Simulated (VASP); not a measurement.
# MnCoF5 (Immm) in VASP: single point with r2SCAN

Aim: the single point of MnCoF5 with r2SCAN.

Program: VASP 6.6.1. These are calculated values, not measurements. Logs are shortened: lines on timing, memory, paths and dates and some standing lists are left out, and cuts for length are marked.

## (1) The structure

It takes space group Immm (No. 71, orthorhombic). Conventional cell: a = 3.450 Å, b = 5.961 Å, c = 7.076 Å, α = 90.00°, β = 90.00°, γ = 90.00°. Around Mn (site symmetry mmm) lie 2 F at 1.84 Å. Co (site symmetry mmm) is surrounded by 6 F at 1.70 to 1.73 Å. F (site symmetry mm2) is surrounded by 1 Co at 1.70 Å and 1 Mn at 1.84 Å. F (site symmetry mmm) has 2 Co at 1.72 Å as nearest neighbours. F (site symmetry m2m) has 1 Co at 1.73 Å as nearest neighbours.

The cell was built by a generator and needn't be a form met in nature.

## (2) Single point, r2SCAN

Input file POSCAR:

```
MnCoF5
1.0
    0.0000000000      0.0000000000      3.4495110800
    3.5381104600     -2.9807166000      1.7247555400
    3.5381104600      2.9807166000     -1.7247555400
Mn Co F
1 1 5
Direct
    0.0000000000      0.0000000000      0.0000000000
    0.0000000000      0.5000000000      0.5000000000
    0.0000000000      0.7400000000      0.7400000000
    0.0000000000      0.2600000000      0.2600000000
    0.5000000000      0.5000000000      0.5000000000
    0.7100000000      0.7900000000      0.2100000000
    0.2900000000      0.2100000000      0.7900000000
```

Input file INCAR.step1:

```
SYSTEM = MnCoF5
ALGO = Normal
EDIFF = 1E-4
ENCUT = 520
GGA = PE
ISMEAR = -1
LASPH = .True.
LCHARG = .False.
LREAL = .False.
LWAVE = .True.
NBANDS = 38
NELM = 100
PREC = Accurate
SIGMA = 0.1
```

Input file INCAR.step2:

```
SYSTEM = MnCoF5
ALGO = Normal
EDIFF = 1E-6
ENCUT = 520
ISIF = 2
ISMEAR = -1
ISTART = 1
LASPH = .True.
LCHARG = .False.
LMIXTAU = .True.
LREAL = .False.
LWAVE = .False.
METAGGA = R2SCAN
NBANDS = 38
NELM = 100
PREC = Accurate
SIGMA = 0.1
```

Input file KPOINTS:

```
k-points
0
Gamma
  6 6 6
  0 0 0
```

Potentials or basis: VASP PAW PBE potentials, release 64 (Mn_pv, Co, F).

The run is started by

```
> cat potpaw_PBE.64/Mn_pv/POTCAR potpaw_PBE.64/Co/POTCAR potpaw_PBE.64/F/POTCAR > POTCAR
> cp INCAR.step1 INCAR
> mpirun -np 1 vasp_std > vasp.out
> cp INCAR.step2 INCAR
> mpirun -np 1 vasp_std > vasp.out
```

OUTCAR:

```text
SYSTEM = MnCoF5
   EDIFF = 1E-6
   ENCUT = 520
   ISIF = 2
   ISMEAR = -1
   ISTART = 1
   LASPH = .True.
   LREAL = .False.
   METAGGA = R2SCAN
   NELM = 100
   PREC = Accurate

 ion  position               nearest neighbor table
   1  0.000  0.000  0.000-   3 1.84   4 1.84   6 2.13   6 2.13   7 2.13   7 2.13
   2  0.000  0.500  0.500-   3 1.70   4 1.70   5 1.72   5 1.72   7 1.73   6 1.73
   3  0.000  0.740  0.740-   2 1.70   1 1.84
   4  0.000  0.260  0.260-   2 1.70   1 1.84
   5  0.500  0.500  0.500-   2 1.72   2 1.72
   6  0.710  0.790  0.210-   2 1.73   1 2.13   1 2.13
   7  0.290  0.210  0.790-   2 1.73   1 2.13   1 2.13

  LATTYP: Found a body centered orthorhombic cell.
 ALAT       =     3.4495110800
 B/A-ratio  =     1.7281965652
 C/A-ratio  =     2.0513692393

  Lattice vectors:

 A1 = (  -3.5381104600,   2.9807166000,  -1.7247555400)
 A2 = (  -3.5381104600,  -2.9807166000,   1.7247555400)
 A3 = (   3.5381104600,   2.9807166000,   1.7247555400)

Analysis of symmetry for initial positions (statically):
=====================================================================
 Subroutine PRICEL returns:
 Original cell was already a primitive cell.

 Routine SETGRP: Setting up the symmetry group for a
 body centered orthorhombic supercell.

 Subroutine GETGRP returns: Found  8 space group operations
 (whereof  8 operations were pure point group operations)
 out of a pool of  8 trial point group operations.

The static configuration has the point symmetry D_2h.

Analysis of symmetry for dynamics (positions and initial velocities):
=====================================================================
 Subroutine PRICEL returns:
 Original cell was already a primitive cell.

 Routine SETGRP: Setting up the symmetry group for a
 body centered orthorhombic supercell.

 Subroutine GETGRP returns: Found  8 space group operations
 (whereof  8 operations were pure point group operations)
 out of a pool of  8 trial point group operations.

The dynamic configuration has the point symmetry D_2h.

 Subroutine INISYM returns: Found  8 space group operations
 (whereof  8 operations are pure point group operations),
 and found     1 'primitive' translations

----------------------------------------------------------------------------------------

                                     Primitive cell

  volume of cell :      72.7578

  direct lattice vectors                    reciprocal lattice vectors
     0.000000000  0.000000000  3.449511080     0.000000000  0.167744897  0.289896155
     3.538110460 -2.980716600  1.724755540     0.141318369 -0.167744897  0.000000000
     3.538110460  2.980716600 -1.724755540     0.141318369  0.167744897  0.000000000

  length of vectors
     3.449511080  4.937375695  4.937375695     0.334930040  0.219338168  0.219338168

  position of ions in fractional coordinates (direct lattice)
     0.000000000  0.000000000  0.000000000
     0.000000000  0.500000000  0.500000000
     0.000000000  0.740000000  0.740000000
     0.000000000  0.260000000  0.260000000
     0.500000000  0.500000000  0.500000000
     0.710000000  0.790000000  0.210000000
     0.290000000  0.210000000  0.790000000

  ion indices of the primitive-cell ions
   primitive index   ion index
                 1           1
                 2           2
                 3           3
                 4           4
                 5           5
                 6           6
                 7           7

----------------------------------------------------------------------------------------

 KPOINTS: k-points

Automatic generation of k-mesh.
 Grid dimensions read from file:
 generate k-points for:    6    6    6

 Generating k-lattice:

  Cartesian coordinates                     Fractional coordinates (reciprocal lattice)
     0.000000000  0.027957483  0.048316026     0.166666667  0.000000000  0.000000000
     0.023553062 -0.027957483  0.000000000     0.000000000  0.166666667 -0.000000000
     0.023553062  0.027957483  0.000000000     0.000000000 -0.000000000  0.166666667

  Length of vectors
     0.055821673  0.036556361  0.036556361

  Shift w.r.t. Gamma in fractional coordinates (k-lattice)
     0.000000000  0.000000000  0.000000000

 Subroutine IBZKPT returns following result:
 ===========================================

 Found     46 irreducible k-points:

 Following reciprocal coordinates:
            Coordinates               Weight
  0.000000  0.000000  0.000000      1.000000
  0.166667  0.000000  0.000000      4.000000
  0.333333  0.000000 -0.000000      4.000000
  0.500000  0.000000 -0.000000      2.000000
  0.000000  0.166667  0.000000      4.000000
  0.166667  0.166667  0.000000      4.000000
[... 16 lines left out ...]
  0.500000  0.166667  0.166667      4.000000
  0.000000  0.333333  0.166667      4.000000
 [... further k-points ...]
   k-points           NKPTS =     46   k-points in BZ     NKDIM =     46   number of bands    NBANDS=     38
   number of dos      NEDOS =    301   number of ions     NIONS =      7
   total plane-waves  NPLWV =  44800
   dimension x,y,z NGX =    28 NGY =   40 NGZ =   40
   dimension x,y,z NGXF=    56 NGYF=   80 NGZF=   80
   ions per type =               1   1   5
   NGX,Y,Z   is equivalent  to a cutoff of  13.49, 13.47, 13.47 a.u.
   NGXF,Y,Z  is equivalent  to a cutoff of  26.99, 26.94, 26.94 a.u.
 SYSTEM =  MnCoF5
   PREC   = accura    normal or accurate (medium, high low for compatibility)
   ISTART =      1    job   : 0-new  1-cont  2-samecut
   ICHARG =      0    charge: 1-file 2-atom 10-const
   ISPIN  =      1    spin polarized calculation?
   LNONCOLLINEAR =      F non collinear calculations
   LSORBIT =      F    spin-orbit coupling
   LASPH  =      T    aspherical Exc in radial PAW
   ENCUT  =  520.0 eV  38.22 Ry    6.18 a.u.   6.41  9.18  9.18*2*pi/ulx,y,z
   NELM   =    100;   NELMIN=  2; NELMDL=  0     # of ELM steps
   EDIFF  = 0.1E-05   stopping-criterion for ELM
   LREAL  =      F    real-space projection
   EDIFFG = 0.1E-04   stopping-criterion for IOM
   NSW    =      0    number of steps for IOM
   IBRION =     -1    ionic relax: 0-MD 1-quasi-New 2-CG
   NFREE  =      0    steps in history (QN), initial steepest desc. (CG)
   ISIF   =      2    stress and relaxation
   ISYM   =      2    0-nonsym 1-usesym 2-fastsym
   POTIM  = 0.5000    time-step for ionic-motion
   TEBEG  =    0.0;   TEEND  =   0.0 temperature during run
   PSTRESS=    0.0 pullay stress
   NELECT =      57.0000    total number of electrons
   NUPDOWN=      -1.0000    fix difference up-down
   EMIN   =  10.00;   EMAX   =-10.00  energy-range for DOS
   EFERMI =   0.00;   METHOD = LEGACY
   ISMEAR =    -1;   SIGMA  =   0.10  broadening in eV -4-tet -1-fermi 0-gaus
   EFERMI_NEDOS =   21; number of points for ismear=-14 and -15
   IALGO  =     38    algorithm
   IMIX   =      4    mixing-type and parameters
     AMIX     =   0.40;   BMIX     =  1.00
     AMIX_MAG =   1.60;   BMIX_MAG =  1.00
  volume/ion in A,a.u.               =      10.39        70.14
  Fermi-wavevector in a.u.,A,eV,Ry     =   1.509176  2.851929 30.988798  2.277612
  Thomas-Fermi vector in A             =   2.619533
   LORBIT       =      0    0 simple, 1 ext, 2 COOP (PROOUT), +10 PAW based schemes
   METAGGA = R2SCAN    functional components
   LHFCALC =     F    Hartree Fock is set to
   AEXX    =    0.0000 exact exchange contribution
   IVDW    =     0    specifies the selected vdW correction
   LEPSILON=     F    determine dielectric tensor
   LRPA    =     F    only Hartree local field effects (RPA)
 non-spin polarized calculation
  energy-cutoff  :      520.00
  volume of cell :       72.76
 maximum number of plane-waves:      1979
 NGX is ok and might be reduce to    28
   NGX = 13   NGY = 19   NGZ = 19

 number of electron      57.0000000 magnetization

 Free energy of the ion-electron system (eV)
  ---------------------------------------------------
  ext. energy  EPLUGINS =         0.00000000
  ---------------------------------------------------
  free energy    TOTEN  =       -55.36388057 eV

  energy without entropy =      -55.11773532  energy(sigma->0) =      -55.24080794

 E-fermi :   4.0592     XC(G=0): -11.3354

 val. band max:        4.0588129556   @ k =   0.0000   0.1667   0.0000
 cond. band min:       4.0647866587   @ k =   0.0000   0.1667   0.1667
 fundamental gap:      0.0059737031
 Fermi energy:         4.0592112491

 k-point     1 :       0.0000    0.0000    0.0000
  band No.  band energies     occupation
      1     -45.9234      2.00000
      2     -45.5150      2.00000
      3     -45.4862      2.00000
      4     -23.5989      2.00000
      5     -22.5272      2.00000
      6     -22.5088      2.00000
[... 30 lines left out ...]
     37      15.2096      0.00000
     38      16.1472      0.00000

 k-point     2 :       0.1667    0.0000    0.0000
  band No.  band energies     occupation
      1     -45.9232      2.00000
      2     -45.5192      2.00000
      3     -45.4854      2.00000
      4     -23.4656      2.00000
      5     -22.6005      2.00000
      6     -22.4471      2.00000
[... 30 lines left out ...]
     37      16.1684      0.00000
     38      16.4995      0.00000

 k-point     3 :       0.3333    0.0000   -0.0000
  band No.  band energies     occupation
      1     -45.9228      2.00000
      2     -45.5277      2.00000
      3     -45.4838      2.00000
      4     -23.1608      2.00000
      5     -22.6621      2.00000
      6     -22.4167      2.00000
[... 30 lines left out ...]
     37      15.8348      0.00000
[... 781 lines left out ...]
 k-point    23 :       0.5000    0.1667    0.1667
  band No.  band energies     occupation
      1     -45.9226      2.00000
      2     -45.5319      2.00000
      3     -45.4830      2.00000
      4     -22.9278      2.00000
      5     -22.7078      2.00000
      6     -22.3831      2.00000
[... 30 lines left out ...]
     37      14.0865      0.00000
     38      16.7548      0.00000

 k-point    24 :       0.0000    0.3333    0.1667
  band No.  band energies     occupation
      1     -45.9235      2.00000
      2     -45.5150      2.00000
      3     -45.4862      2.00000
      4     -23.4496      2.00000
      5     -22.6943      2.00000
      6     -22.4662      2.00000
[... 30 lines left out ...]
     37      15.5658      0.00000
     38      16.6644      0.00000

 [... further k-points ...]

------------------------ aborting loop because EDIFF is reached ----------------------------------------

  FORCE on cell =-STRESS in cart. coord.  units (eV):
  Direction    XX          YY          ZZ          XY          YZ          ZX
  --------------------------------------------------------------------------------------
  -------------------------------------------------------------------------------------
  Total       16.2221477      9.5912258      7.8691020      0.0000000     -0.0000000      0.0000000
  in kB      357.2229222    211.2054319    173.2830746      0.0000000     -0.0000000      0.0000000
  external PRESSURE =     247.2371429 kB  Pullay stress =       0.0000000 kB

 VOLUME and BASIS-vectors are now :
 -----------------------------------------------------------------------------
  energy-cutoff  :      520.00
  volume of cell :       72.76
      direct lattice vectors                 reciprocal lattice vectors
     0.000000000  0.000000000  3.449511080     0.000000000  0.167744897  0.289896155
     3.538110460 -2.980716600  1.724755540     0.141318369 -0.167744897  0.000000000
     3.538110460  2.980716600 -1.724755540     0.141318369  0.167744897  0.000000000

 POSITION                                       TOTAL-FORCE (eV/Angst)
 -----------------------------------------------------------------------------------
      0.00000      0.00000      0.00000        -0.000000     -0.000000      0.000000
      3.53811      0.00000      0.00000        -0.000000     -0.000000      0.000000
      5.23640      0.00000      0.00000         2.987199     -0.000000      0.000000
      1.83982      0.00000      0.00000        -2.987199     -0.000000      0.000000
      3.53811      0.00000      1.72476        -0.000000     -0.000000      0.000000
      3.53811     -1.72882      3.44951        -0.000000     -3.819700      0.000000
      3.53811      1.72882     -0.00000        -0.000000      3.819700     -0.000000
 -----------------------------------------------------------------------------------
    total drift:                                0.000000      0.000000     -0.000000

  FREE ENERGIE OF THE ION-ELECTRON SYSTEM (eV)
  ---------------------------------------------------
  free  energy   TOTEN  =       -55.3638805682 eV

  energy  without entropy=      -55.1177353183  energy(sigma->0) =      -55.24080794
```

It took 8.3 min on 1 thread of Intel Xeon Platinum 8259CL at 2.50GHz (Skylake/Cascade Lake), shared host; peak memory 0.28 GiB.

What came out:

- Free energy: -55.3639 eV
- Pressure: 24.7 GPa
- Largest force: 3.820 eV/Å
- Band gap on the k mesh: none (metal or under the smearing width)

Forces in eV/Å, atoms in the order of the input:
```
Mn   0.000  0.000  0.000
Co   0.000  0.000  0.000
F    2.987  0.000  0.000
F   -2.987  0.000  0.000
F    0.000  0.000  0.000
F    0.000 -3.820  0.000
F    0.000  3.820  0.000
```

Caveat: so large a pressure means that the cell lies far from this level's equilibrium, or that cutoff or potentials fall short; the potentials were made for another functional, which shifts forces and pressure; an odd number of electrons without spin polarisation forces a metal; a magnetic or distorted state may lie lower; the run has no spin polarisation; semilocal functionals often make such compounds metallic where correlation or magnetic order opens a gap, which also shifts bond lengths.
